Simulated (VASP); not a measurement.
Level of theory: PBEsol GGA + U (Dudarev), VASP's PBE PAW potentials (set 64) (plane waves; VASP 6.6.1).

VASP ran on this input.

**INCAR**
```
SYSTEM = LiTaO3
PREC = Accurate
ENCUT = 400
EDIFF = 1E-6
NELM = 100
ALGO = Normal
LREAL = .FALSE.
LASPH = .TRUE.
ISMEAR = 0
SIGMA = 0.01
GGA = PS
LMAXMIX = 6
LWAVE = .FALSE.
LCHARG = .FALSE.
ISIF = 2
LDAU = .TRUE.
LDAUTYPE = 2
LDAUL = -1 2 -1
LDAUU = 0 4.0 0
LDAUJ = 0 0 0
```

### POSCAR
```
LiTaO3
1
    2.5061430000     1.4469220000     4.4962840000
   -2.5061430000     1.4469220000     4.4962840000
    0.0000000000    -2.8938440000     4.4962840000
Li Ta O
2 2 6
Direct
  0.7167800000   0.7167800000   0.7167800000
  0.2167800000   0.2167800000   0.2167800000
  0.0005430000   0.0005430000   0.0005430000
  0.5005430000   0.5005430000   0.5005430000
  0.7755300000   0.3856900000   0.1332700000
  0.1332700000   0.7755300000   0.3856900000
  0.3856900000   0.1332700000   0.7755300000
  0.6332700000   0.8856900000   0.2755300000
  0.8856900000   0.2755300000   0.6332700000
  0.2755300000   0.6332700000   0.8856900000
```

### KPOINTS
```
kpoints
0
G
 4 4 4
0 0 0
```

POTCAR, in this order: Li_sv Ta_pv O (PBE.64 set). Program: vasp_std.

At this cut-off the stress carries a Pulay error, which pulls relaxed volumes low.

Predict the energy per atom (σ→0), pressure.

```yaml
energy per atom (σ→0): -8.088 eV/atom
pressure: 18.70 GPa
```

File OSZICAR:
```
...
DAV:   8    -0.808821153219E+02    0.87618E-01   -0.56152E-01  1124   0.426E+00    0.658E-01
DAV:   9    -0.808805558766E+02    0.15594E-02   -0.52059E-02  1222   0.124E+00    0.325E-01
DAV:  10    -0.808821977781E+02   -0.16419E-02   -0.64346E-03  1296   0.649E-01    0.106E-01
DAV:  11    -0.808822084145E+02   -0.10636E-04   -0.18634E-03  1096   0.232E-01    0.464E-02
DAV:  12    -0.808821935507E+02    0.14864E-04   -0.18065E-04  1150   0.857E-02    0.179E-02
DAV:  13    -0.808821916743E+02    0.18764E-05   -0.15149E-05  1232   0.286E-02    0.561E-03
DAV:  14    -0.808821916411E+02    0.33163E-07   -0.14896E-06   686   0.911E-03
   1 F= -.80882192E+02 E0= -.80882192E+02  d E =-.695535E-44
```

The structure comes from a computed database's LiTaO3 entry; how it stands against other phases isn't given here. The cell was scaled from that entry and is compressed, which is why the pressure is so high; it was not relaxed at this level. The run is one of a series of settings (LDAU = .TRUE., LDAUJ = 0 0 0, LDAUL = -1 2 -1, LDAUTYPE = 2, LDAUU = 0 4.0 0 against the base run), some of them coarse on purpose.
